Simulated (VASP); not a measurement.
# SnGe2: structure and properties in VASP, part 2 of 5

Wanted: the relaxed cell of SnGe2 and its properties. The cell is invented: it takes the structure of a Materials Project entry for CaGe2 (space group 166 there), with some of its atoms replaced by other elements, volume scaled by an estimate. It may not be a known or stable phase. The atoms of the start are displaced at random from the sites of a R-3m cell.

VASP 6.6.1, plane waves and PAW; the level of theory is named at each step.

So far. Step 2 (Rough relaxation of the start cell): It ends with a largest force of 0.014 eV/Å and a pressure of 0.04 GPa.

## (3) Relaxing cell and atoms (PBEsol)

Level of this step: PBEsol; plane waves and PAW (Sn_d, Ge_d); invented cell (VASP).

Properties are meant for the cell that this level of theory prefers, so cell and atoms are relaxed first (ISIF = 3) until forces and stress are small; EDIFFG sets the threshold.

Contents of INCAR:

```
SYSTEM = SnGe2
PREC = Accurate
ENCUT = 410
EDIFF = 1E-06
NELM = 100
ISMEAR = 0
SIGMA = 0.05
LREAL = .FALSE.
ALGO = Normal
GGA = PS
NBANDS = 27
LORBIT = 11
LWAVE = .FALSE.
LCHARG = .FALSE.
IBRION = 2
NSW = 60
ISIF = 3
EDIFFG = -0.01
```

Contents of POSCAR:

```
SnGe2
1.0
    1.9540245700      1.1281566100      5.2126320000
   -1.9540245700      1.1281566100      5.2126320000
    0.0000000000     -2.2563132200      5.2126320000
Sn Ge
1 2
Direct
    0.5000000000      0.5000000000      0.5000000000
    0.2936809320      0.2936809320      0.2936809320
    0.7063190680      0.7063190680      0.7063190680
```

Contents of KPOINTS:

```
Automatic mesh
0
Gamma
8 8 8
0 0 0
```

The projector-augmented-wave data sets are Sn_d and Ge_d (PBE family, release 64).

The cell reached was symmetrised within 0.01 Å before this step, which raises the operations from 1 to 12, which the run then keeps.

Launch:

```
$ mpirun -np 1 vasp_std
```

Log:

```text
[banner, memory and clock lines left out]
running    1 mpi-ranks, on    1 nodes
 distrk:  each k-point on    1 cores,    1 groups
 distr:  one band on    1 cores,    1 groups

 POSCAR found type information on POSCAR SnGe
 POSCAR found :  2 types and       3 ions
 [... a notice as in an earlier step ...]

 LDA part: xc-table for (Slater+PW92), standard interpolation
 POSCAR, INCAR and KPOINTS ok, starting setup
 FFT: planning ... GRIDC
 FFT: planning ... GRID_SOFT
 FFT: planning ... GRID
 WAVECAR not read
 entering main loop
       N       E                     dE             d eps       ncg     rms          rms(c)
DAV:   1     0.308559990627E+03    0.30856E+03   -0.19627E+04  3844   0.337E+03
DAV:   2     0.346212540269E+02   -0.27394E+03   -0.26939E+03  3534   0.606E+02
DAV:   3    -0.118043959397E+02   -0.46426E+02   -0.45948E+02  3980   0.181E+02
DAV:   4    -0.138020796244E+02   -0.19977E+01   -0.19936E+01  4046   0.442E+01
DAV:   5    -0.138417838433E+02   -0.39704E-01   -0.39699E-01  3894   0.652E+00    0.295E+00
DAV:   6    -0.136927621125E+02    0.14902E+00   -0.28518E-01  4199   0.386E+00    0.164E+00
DAV:   7    -0.136686116452E+02    0.24150E-01   -0.98882E-02  4346   0.256E+00    0.455E-01
DAV:   8    -0.136663654731E+02    0.22462E-02   -0.12634E-02  3865   0.910E-01    0.112E-01
DAV:   9    -0.136663708787E+02   -0.54056E-05   -0.10475E-03  4155   0.258E-01    0.623E-02
DAV:  10    -0.136663801186E+02   -0.92399E-05   -0.10553E-04  4525   0.118E-01    0.243E-02
DAV:  11    -0.136663800869E+02    0.31647E-07   -0.11427E-05  4126   0.325E-02    0.395E-03
DAV:  12    -0.136663798337E+02    0.25328E-06   -0.34254E-06  3395   0.249E-02
   1 F= -.13666380E+02 E0= -.13665829E+02  d E =-.136664E+02
 curvature:   0.00 expect dE= 0.000E+00 dE for cont linesearch  0.000E+00
 trial: gam= 0.00000 g(F)=  0.863E-03 g(S)=  0.228E-01 ort = 0.000E+00 (trialstep = 0.100E+01)
 search vector abs. value=  0.236E-01
 bond charge predicted
       N       E                     dE             d eps       ncg     rms          rms(c)
DAV:   1    -0.138134319249E+02   -0.14705E+00   -0.29131E+00  4779   0.154E+01    0.218E+00
DAV:   2    -0.137282264333E+02    0.85205E-01   -0.16278E-01  4255   0.605E+00    0.132E+00
DAV:   3    -0.136823369968E+02    0.45889E-01   -0.81205E-02  5300   0.433E+00    0.146E-01
DAV:   4    -0.136830070478E+02   -0.67005E-03   -0.17665E-02  3733   0.165E+00    0.857E-02
DAV:   5    -0.136829879240E+02    0.19124E-04   -0.63026E-04  4437   0.340E-01    0.356E-02
DAV:   6    -0.136829926055E+02   -0.46815E-05   -0.62660E-05  3844   0.768E-02    0.123E-02
DAV:   7    -0.136829904558E+02    0.21497E-05   -0.53811E-06  4148   0.430E-02    0.308E-03
DAV:   8    -0.136829904927E+02   -0.36867E-07   -0.14656E-06  2036   0.147E-02
   2 F= -.13682990E+02 E0= -.13682347E+02  d E =-.166107E-01
[...]
3 F= -.13687055E+02 E0= -.13685905E+02  d E =-.206747E-01
[...]
4 F= -.13688093E+02 E0= -.13687231E+02  d E =-.217127E-01
[...]
5 F= -.13688101E+02 E0= -.13687225E+02  d E =-.217208E-01
 curvature:  -0.90 expect dE=-0.188E-03 dE for cont linesearch -0.163E-06
 ZBRENT: accuracy reached
 trial: gam= 0.01157 g(F)=  0.669E-05 g(S)=  0.201E-03 ort =-0.653E-04 (trialstep = 0.118E+01)
 search vector abs. value=  0.210E-03
 bond charge predicted
       N       E                     dE             d eps       ncg     rms          rms(c)
DAV:   1    -0.136943310975E+02   -0.62305E-02   -0.10633E-01  4447   0.511E+00    0.454E-01
DAV:   2    -0.136895677936E+02    0.47633E-02   -0.81827E-03  4383   0.139E+00    0.219E-01
DAV:   3    -0.136882325378E+02    0.13353E-02   -0.29396E-03  4549   0.767E-01    0.475E-02
DAV:   4    -0.136881517892E+02    0.80749E-04   -0.20015E-04  4276   0.186E-01    0.196E-02
DAV:   5    -0.136881474176E+02    0.43716E-05   -0.12634E-05  4339   0.379E-02    0.689E-03
DAV:   6    -0.136881476708E+02   -0.25314E-06   -0.63494E-07  1823   0.987E-03
   6 F= -.13688148E+02 E0= -.13687305E+02  d E =-.470291E-04
 trial-energy change:   -0.000047  1 .order   -0.000107   -0.000245    0.000031
 step:   0.6711(harm=  1.0466)  dis= 0.00023  next Energy=   -13.688159 (dE=-0.586E-04)
 reached required accuracy - stopping structural energy minimisation
```

The job ended after 6.2 min (1 MPI rank of AMD EPYC 9R14 (Zen 4), shared host; peak memory 0.26 GiB).

From OUTCAR (step 3):

```text
  LATTYP: Found a trigonal (rhomboedric) cell.
 ALAT       =     5.6800071940
 COS(alpha) =     0.7633032669

 Subroutine GETGRP returns: Found 12 space group operations
 (whereof 12 operations were pure point group operations)

The static configuration has the point symmetry D_3d.

 Found     65 irreducible k-points:

   k-points           NKPTS =     65   k-points in BZ     NKDIM =     65   number of bands    NBANDS=     27

   dimension x,y,z NGX =    40 NGY =   40 NGZ =   40
   dimension x,y,z NGXF=    80 NGYF=   80 NGZF=   80

   ENCUT  =  410.0 eV  30.13 Ry    5.49 a.u.   9.38  9.38  9.38*2*pi/ulx,y,z

   NELECT =      42.0000    total number of electrons

 E-fermi :   6.6552

 k-point     1 :       0.0000    0.0000    0.0000
  band No.  band energies     occupation
    ...
     14     -14.8277      2.00000
     15     -14.8277      2.00000
     16      -5.8739      2.00000
     17      -0.3737      2.00000
     18       0.0120      2.00000
     19       6.8910      0.00000
     20       6.8910      0.00000
     21       7.5600      0.00000
     22       9.3936      0.00000
     23       9.3936      0.00000
    ...

 k-point     2 :       0.1250    0.0000   -0.0000
  band No.  band energies     occupation
    ...
     16      -5.6657      2.00000
     17      -0.4511      2.00000
     18       0.4497      2.00000
     19       4.7789      2.00000
     20       6.4791      2.00000
     21       7.4402      0.00000
     22       8.8549      0.00000
     23       8.9122      0.00000
     24      10.5881      0.00000
     25      11.2818      0.00000
    ...

  Total        0.0062720      0.0062720      0.0067660      0.0000000     -0.0000000      0.0000000
  in kB        0.1484062      0.1484062      0.1600964      0.0000000     -0.0000000      0.0000000
  external PRESSURE =       0.1523030 kB  Pullay stress =       0.0000000 kB

  energy-cutoff  :      410.00
  volume of cell :       67.71
      direct lattice vectors                 reciprocal lattice vectors
     1.914497902  1.105335878  5.332881786     0.261165081  0.150783730  0.062505292
    -1.914497902  1.105335878  5.332881786    -0.261165081  0.150783730  0.062505292
     0.000000000 -2.210671755  5.332881786     0.000000000 -0.301567460  0.062505292

 POSITION                                       TOTAL-FORCE (eV/Angst)
 -----------------------------------------------------------------------------------
      0.00000      0.00000      7.99932         0.000000      0.000000     -0.000000
      0.00000      0.00000      4.69004         0.000000      0.000000     -0.009223
      0.00000      0.00000     11.30861         0.000000      0.000000      0.009223
 -----------------------------------------------------------------------------------
    total drift:                                0.000000      0.000000     -0.000000

  FREE ENERGIE OF THE ION-ELECTRON SYSTEM (eV)
  ---------------------------------------------------
  free  energy   TOTEN  =       -13.6881476708 eV

  energy  without entropy=      -13.6864629390  energy(sigma->0) =      -13.68730530

 total charge
# of ion       s       p       d       tot
------------------------------------------
    1        1.294   0.866   9.991  12.151
    2        1.193   1.100  10.021  12.314
    3        1.193   1.100  10.021  12.314
--------------------------------------------------
tot          3.679   3.066  30.033  36.779

[... 1 part as in an earlier step ...]

[... 7 further parts left out ...]
```

CONTCAR:

```
SnGe2
   1.00000000000000
     1.9144979017261960    1.1053358775223499    5.3328817860980502
    -1.9144979017261960    1.1053358775223499    5.3328817860980502
     0.0000000000000000   -2.2106717550446997    5.3328817860980502
  Sn              Ge
     1     2
Direct
     0.5000000000000000    0.5000000000000000    0.5000000000000000
     0.2931522625400371    0.2931522625400371    0.2931522625400371
     0.7068477374599627    0.7068477374599627    0.7068477374599627
```

The run keeps the 12 symmetry operations of its start, so it cannot find a distortion of lower symmetry.

Relaxation path:

```csv
step,energy less that of the first step (eV),largest force (eV/Å),pressure (GPa),volume (Å³)
1,0.0000,0.0946,-0.35,68.95
2,-0.0166,0.0144,-0.25,68.44
3,-0.0207,0.0199,-0.03,67.75
4,-0.0217,0.0065,-0.16,67.98
5,-0.0217,0.0083,-0.15,67.96
6,-0.0218,0.0092,0.02,67.71
```

| conventional cell, symmetrised | before | after | change |
| --- | --- | --- | --- |
| a (Å) | 3.908 | 3.829 | -2.0 % |
| b (Å) | 3.908 | 3.829 | -2.0 % |
| c (Å) | 15.638 | 15.999 | +2.3 % |
| volume (Å³/atom) | 22.98 | 22.57 | -1.8 % |

The relaxed structure:

```
Sn Ge
1.0
     1.91450    1.10534    5.33288
    -1.91450    1.10534    5.33288
     0.00000   -2.21067    5.33288
Sn Ge
1 2
Cartesian
  0.0000 0.0000 7.9993
  0.0000 0.0000 4.6900
  0.0000 0.0000 11.3086
```

This step gave:

| Property | Result |
| --- | --- |
| irreducible k points | 65 |
| symmetry operations | 12 |
| free energy (TOTEN) | -13.69 eV |
| energy at zero smearing | -13.69 eV |
| Fermi energy | 6.655 eV |
| pressure | 0.01523 GPa |
| SCF cycles over all ionic steps | 46 |

It ends with a largest force of 0.009 eV/Å and a pressure of 0.02 GPa.

## (4) Second relaxation

The basis stayed that of the start cell while the cell moved. A rerun from the cell reached resets it; the error of the finite cutoff stays.

INCAR is that of step 3.

Contents of POSCAR:

```
SnGe2
1.0
    1.9144979017      1.1053358775      5.3328817861
   -1.9144979017      1.1053358775      5.3328817861
    0.0000000000     -2.2106717550      5.3328817861
Sn Ge
1 2
Direct
    0.5000000000      0.5000000000      0.5000000000
    0.2931522625      0.2931522625      0.2931522625
    0.7068477375      0.7068477375      0.7068477375
```

KPOINTS is that of step 3.

Launch:

```
$ mpirun -np 1 vasp_std
```

Log:

```text
[... set-up lines as in an earlier step ...]
 entering main loop
       N       E                     dE             d eps       ncg     rms          rms(c)
DAV:   1     0.306029199856E+03    0.30603E+03   -0.19682E+04  3878   0.339E+03
DAV:   2     0.332228696803E+02   -0.27281E+03   -0.26792E+03  3526   0.600E+02
DAV:   3    -0.119302281592E+02   -0.45153E+02   -0.44663E+02  3923   0.179E+02
DAV:   4    -0.138503003923E+02   -0.19201E+01   -0.19130E+01  4032   0.435E+01
DAV:   5    -0.138896800023E+02   -0.39380E-01   -0.39372E-01  3868   0.638E+00    0.304E+00
DAV:   6    -0.137121978813E+02    0.17748E+00   -0.37354E-01  4143   0.415E+00    0.166E+00
DAV:   7    -0.136889979043E+02    0.23200E-01   -0.10853E-01  4297   0.260E+00    0.499E-01
DAV:   8    -0.136862736786E+02    0.27242E-02   -0.16360E-02  4157   0.101E+00    0.126E-01
DAV:   9    -0.136861725014E+02    0.10118E-03   -0.21278E-03  4121   0.381E-01    0.673E-02
DAV:  10    -0.136861772329E+02   -0.47315E-05   -0.28325E-04  4076   0.153E-01    0.332E-02
DAV:  11    -0.136861755061E+02    0.17268E-05   -0.44995E-05  4697   0.473E-02    0.548E-03
DAV:  12    -0.136861750320E+02    0.47411E-06   -0.11461E-05  4211   0.352E-02    0.415E-03
DAV:  13    -0.136861750015E+02    0.30462E-07   -0.61856E-07  1881   0.701E-03
   1 F= -.13686175E+02 E0= -.13685333E+02  d E =-.136862E+02
 curvature:   0.00 expect dE= 0.000E+00 dE for cont linesearch  0.000E+00
 trial: gam= 0.00000 g(F)=  0.592E-05 g(S)=  0.132E-03 ort = 0.000E+00 (trialstep = 0.100E+01)
 search vector abs. value=  0.138E-03
 bond charge predicted
       N       E                     dE             d eps       ncg     rms          rms(c)
DAV:   1    -0.136890235771E+02   -0.28485E-02   -0.49826E-02  4455   0.352E+00    0.308E-01
DAV:   2    -0.136868461543E+02    0.21774E-02   -0.39071E-03  4381   0.947E-01    0.149E-01
DAV:   3    -0.136862280740E+02    0.61808E-03   -0.13875E-03  4555   0.524E-01    0.318E-02
DAV:   4    -0.136861847019E+02    0.43372E-04   -0.96530E-05  4277   0.129E-01    0.135E-02
DAV:   5    -0.136861795772E+02    0.51247E-05   -0.60763E-06  4211   0.264E-02    0.470E-03
DAV:   6    -0.136861794218E+02    0.15533E-06   -0.29158E-07  1794   0.651E-03
   2 F= -.13686179E+02 E0= -.13685316E+02  d E =-.442034E-05
 trial-energy change:   -0.000004  1 .order   -0.000054   -0.000138    0.000029
 step:   0.8236(harm=  0.8236)  dis= 0.00031  next Energy=   -13.686232 (dE=-0.567E-04)
 reached required accuracy - stopping structural energy minimisation
```

Elapsed: 2.5 min, on 1 MPI rank; peak memory 0.25 GiB.

From OUTCAR (step 4):

```text
  LATTYP: Found a trigonal (rhomboedric) cell.
 ALAT       =     5.7729280060
 COS(alpha) =     0.7800380803

The static configuration has the point symmetry D_3d.

 Found     65 irreducible k-points:

   ENCUT  =  410.0 eV  30.13 Ry    5.49 a.u.   9.53  9.53  9.53*2*pi/ulx,y,z

   NELECT =      42.0000    total number of electrons

 E-fermi :   6.6269

 k-point     1 :       0.0000    0.0000    0.0000
  band No.  band energies     occupation
    ...
     14     -14.8558      2.00000
     15     -14.8558      2.00000
     16      -5.8813      2.00000
     17      -0.3956      2.00000
     18      -0.0085      2.00000
     19       6.8655      0.00000
     20       6.8655      0.00000
     21       7.5225      0.00000
     22       9.3589      0.00000
     23       9.3589      0.00000
    ...

 k-point     2 :       0.1250    0.0000    0.0000
  band No.  band energies     occupation
    ...
     16      -5.6735      2.00000
     17      -0.4723      2.00000
     18       0.4268      2.00000
     19       4.7551      2.00000
     20       6.4549      2.00000
     21       7.4072      0.00000
     22       8.8209      0.00000
     23       8.8793      0.00000
     24      10.5542      0.00000
     25      11.2490      0.00000
    ...

  Total       -0.0063815     -0.0063815     -0.0176852      0.0000000      0.0000000      0.0000000
  in kB       -0.1506193     -0.1506193     -0.4174140      0.0000000      0.0000000      0.0000000
  external PRESSURE =      -0.2395508 kB  Pullay stress =       0.0000000 kB

  energy-cutoff  :      410.00
  volume of cell :       67.88
      direct lattice vectors                 reciprocal lattice vectors
     1.916025861  1.106218045  5.337782545     0.260956812  0.150663486  0.062447904
    -1.916025861  1.106218045  5.337782545    -0.260956812  0.150663486  0.062447904
     0.000000000 -2.212436091  5.337782545     0.000000000 -0.301326971  0.062447904

 POSITION                                       TOTAL-FORCE (eV/Angst)
 -----------------------------------------------------------------------------------
      0.00000      0.00000      8.00667         0.000000     -0.000000     -0.000000
      0.00000      0.00000      4.69397         0.000000      0.000000      0.004036
      0.00000      0.00000     11.31938         0.000000      0.000000     -0.004036
 -----------------------------------------------------------------------------------
    total drift:                                0.000000      0.000000     -0.000000

  FREE ENERGIE OF THE ION-ELECTRON SYSTEM (eV)
  ---------------------------------------------------
  free  energy   TOTEN  =       -13.6861794218 eV

  energy  without entropy=      -13.6844523914  energy(sigma->0) =      -13.68531591

 total charge
# of ion       s       p       d       tot
------------------------------------------
    1        1.294   0.864   9.990  12.149
    2        1.193   1.098  10.021  12.311
    3        1.193   1.098  10.021  12.311
--------------------------------------------------
tot          3.680   3.060  30.031  36.772

[... 4 parts as in an earlier step ...]

[... 7 further parts left out ...]
```

Little changed from the start: no atom moved by 0.005 Å and no cell edge by 0.1 %.

Numbers from this step:

```
Fermi energy                    : 6.627 eV
pressure                        : -0.02396 GPa
SCF cycles over all ionic steps : 19
```

It ends with a largest force of 0.004 eV/Å and a pressure of -0.02 GPa.

[end of part 2 of 5]

[Lines on the potential files, build, host, timing and source positions are cut from VASP's logs without a mark.]

[Logs are printed without paths, hosts, clocks, repeated set-up lines and the standing remarks that a program may print on its own settings, such as how far it seeks lower states.]

[Hosts, paths, dates, database ids (printed as entryN), source tags and the programs' standing remarks are cut or masked in the printed files.]

[A measured line is paired with the nearest computed mode of its activity, which favours agreement.]

[In band tables of VASP the shares of atoms and orbitals are scaled to a sum of 1 inside the atoms' spheres.]
